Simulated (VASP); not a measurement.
Input:

```
Ge
1.0
    4.64653     0.00000     0.00000
   -2.32327     4.02402     0.00000
    0.00000     0.00000     2.59626
Ge
3
Direct
  0.00000   0.00000   0.00000
  0.33333   0.66667   0.50000
  0.66667   0.33333   0.50000
```

Computed with r2SCAN meta-GGA, VASP's PBE PAW potentials (set 64) (plane waves; VASP). Run with 480 eV cut-off, 8×8×10 Γ-centred mesh, first-order Methfessel-Paxton smearing of 0.10 eV, potentials Ge_d.

**Question.** The ions, cell shape and volume at an external pressure of 15.0 GPa are relaxed. Which structure does the run end with?

**Answer.** 
```
Ge
1.0
    4.64246     0.00000     0.00000
   -2.32123     4.02049     0.00000
    0.00000     0.00000     2.59408
Ge
3
Direct
  0.00000   0.00000   0.00000
  0.33333   0.66667   0.50000
  0.66667   0.33333   0.50000
```
Space group P6/mmm (191), at a tolerance of 0.03 Å.

**Question.** How do energy and volume change from the first to the last step?

**Answer.** The energy (σ→0) changes by +3.9 meV/atom and the volume by -0.3 %, in 3 ionic steps.

| step | E(σ→0) (eV) | max force (eV/Å) | pressure (GPa) | volume (Å³) |
|---|---|---|---|---|
| 1 | -39.6573 | 0.000 | 14.69 | 48.54 |
| 2 | -39.6371 | 0.000 | 15.31 | 48.33 |
| 3 | -39.6456 | 0.000 | 15.05 | 48.42 |

The structure was generated: Ge was put into the omega type (P6/mmm), which need not be its known phase. The input cell comes from an earlier relaxation under the same external pressure of 15 GPa, and this run repeats it with a plane-wave basis set up afresh for that cell. The small changes in energy and volume are therefore those of the restart, not the compression from zero pressure. Symmetry was kept, so distortions that lower it aren't found.
